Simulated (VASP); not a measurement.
OSZICAR of a VASP run on CoGa (CsCl type):

OSZICAR:
```
       N       E                     dE             d eps       ncg     rms          rms(c)
DAV:   1     0.952864266531E+02    0.95286E+02   -0.10621E+04  2718   0.267E+03
DAV:   2    -0.666148575278E+01   -0.10195E+03   -0.99654E+02  2590   0.349E+02
DAV:   3    -0.108500168732E+02   -0.41885E+01   -0.41745E+01  2884   0.783E+01
DAV:   4    -0.109137933533E+02   -0.63776E-01   -0.63768E-01  3488   0.879E+00
DAV:   5    -0.109153669266E+02   -0.15736E-02   -0.15736E-02  3122   0.117E+00    0.109E+01
DAV:   6    -0.111552989933E+02   -0.23993E+00   -0.15023E+01  2864   0.560E+01    0.776E+00
DAV:   7    -0.100796208315E+02    0.10757E+01   -0.57546E+00  2646   0.426E+01    0.289E+00
DAV:   8    -0.100356933325E+02    0.43927E-01   -0.19971E-01  3274   0.597E+00    0.570E-01
DAV:   9    -0.100313414889E+02    0.43518E-02   -0.12385E-02  3628   0.206E+00    0.104E-01
DAV:  10    -0.100311700056E+02    0.17148E-03   -0.41114E-04  3542   0.300E-01    0.615E-02
DAV:  11    -0.100311593204E+02    0.10685E-04   -0.47244E-05  3381   0.124E-01    0.999E-03
DAV:  12    -0.100311586381E+02    0.68226E-06   -0.22630E-06  2409   0.264E-02
   1 F= -.43567419E+01 E0= -.43571468E+01  d E =-.435674E+01
```

Problem. Which electronic solver shows in the log?

Solution. It is blocked Davidson (ALGO = Normal, or the opening steps of other solvers). The INCAR had ALGO = Normal.

Problem. How was spin treated?

Solution. Without spin polarisation: there is no mag entry.

Problem. Can the final energy be trusted as converged?

Solution. The calculation finished and met its thresholds. It stopped with EDIFF = 1E-6, NELM = 100, NSW = 40 and EDIFFG = -0.02 after 1 ionic step (PBE GGA, plane waves, VASP's PBE PAW potentials (set 64)).

The compound is CoGa in the CsCl type structure. It was relaxed first under an external pressure of 45 GPa, and this run keeps that pressure (PSTRESS = 450, in kbar). The F in the last line is therefore an enthalpy, which includes the pressure–volume term, while the last DAV line gives the energy without it. The run is not spin-polarised, so no magnetic state was tried.
